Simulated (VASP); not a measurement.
Band gaps of Li₂ZrN₂ (space group P-3m1) from VASP (PAW), without and with spin-orbit coupling. Semilocal levels are at their own relaxed cell, hybrids and mBJ at PBE's; 0.00 means no gap at that level.

The cell of the r2SCAN run:

```cif
data_Li2N2Zr
_chemical_formula_sum 'Li2 Zr1 N2'
_space_group_name_H-M_alt 'P-3m1'
_space_group_IT_number 164
_space_group_name_Hall '-P 3 2"'
_cell_length_a 3.27905
_cell_length_b 3.27905
_cell_length_c 5.43235
_cell_angle_alpha 90.000
_cell_angle_beta 90.000
_cell_angle_gamma 120.000
loop_
_atom_site_label
_atom_site_type_symbol
_atom_site_symmetry_multiplicity
_atom_site_Wyckoff_symbol
_atom_site_fract_x
_atom_site_fract_y
_atom_site_fract_z
_atom_site_occupancy
Li1 Li 2 d 0.66667 0.33333 0.38378 1
Zr1 Zr 1 a 0.00000 0.00000 0.00000 1
N1 N 2 d 0.33333 0.66667 0.22326 1
```

```tsv
level	gap without SOC (eV)	gap with SOC (eV)	shift (eV)
r2SCAN	2.11	…	…
```

Q: Some entries are withheld; supply them.

A: 
- r2SCAN, gap with SOC (eV): 2.09
- r2SCAN, shift (eV): -0.02

Only levels that ran to the end are used. Left out are those held back, those with too coarse a band path, GW runs whose mesh misses a band edge, hybrids' fits of cells that aren't cubic and levels without matching references; a question may draw on a part of the rest.

The structure comes from a computed database's Li2ZrN2 entry (P-3m1); how it stands against other phases isn't given here. It was relaxed first. Symmetry was kept, so distortions that lower it aren't found.
